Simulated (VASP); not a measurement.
A convergence study with VASP on SnO2 (rutile): one setting is varied, all else stays as given below, so the limit is that of these other settings. The cell's lengths are 1 % over those of the tabulated start and one atom is moved, so it is off equilibrium.

```
SnO2
1.0
    4.78740     0.00000     0.00000
    0.00000     4.78740     0.00000
    0.00000     0.00000     3.22190
Sn O
2 4
Direct
  0.00000   0.00000   0.00000
  0.50000   0.50000   0.50000
  0.30700   0.30700   0.00000
  0.80700   0.19300   0.50000
  0.19300   0.80700   0.50000
  0.70566   0.69300   0.00000
```

Calculation: PBE GGA, VASP's PBE PAW potentials (set 64) (plane waves; VASP). The tightest run used: 1000 eV cut-off, 5×5×8 Γ-centred mesh, Gaussian smearing of 0.050 eV, potentials Sn_d O.

Unless said otherwise, spin-orbit coupling is left out, though it shifts the bands of the heavy elements here. Gaps are read on the run's mesh, which can miss a band edge.

```csv
setting,E (eV/atom),pressure (GPa),largest force (eV/Å),gap on the mesh (eV),plane waves
ENCUT = 250,-6.4329,-84.15,0.767,0.738,673
ENCUT = 300,-6.3023,-36.92,0.920,0.790,881
ENCUT = 350,-6.2467,-11.91,0.860,0.871,1110
ENCUT = 400,-6.2234,-0.85,0.827,0.872,1371
ENCUT = 450,-6.2134,3.34,0.842,0.870,1615
```

**Question.** These are the cheaper rows. Estimate the results at ENCUT = 1000, and how far the last row shown lies from them.

**Answer.** 
```tsv
quantity	tightest run	last row shown is off by
E (eV/atom)	-6.2153	0.0019
pressure (GPa)	4.65	-1.31
largest force (eV/Å)	0.842	0.000
gap on the mesh (eV)	0.872	-0.002
```

Left out are rungs that failed or repeat a setting and relaxations that didn't move; long series are thinned to 24 rows.

The compound is SnO2 in the rutile structure. The cell was not relaxed at this level, it is distorted from the ideal structure.
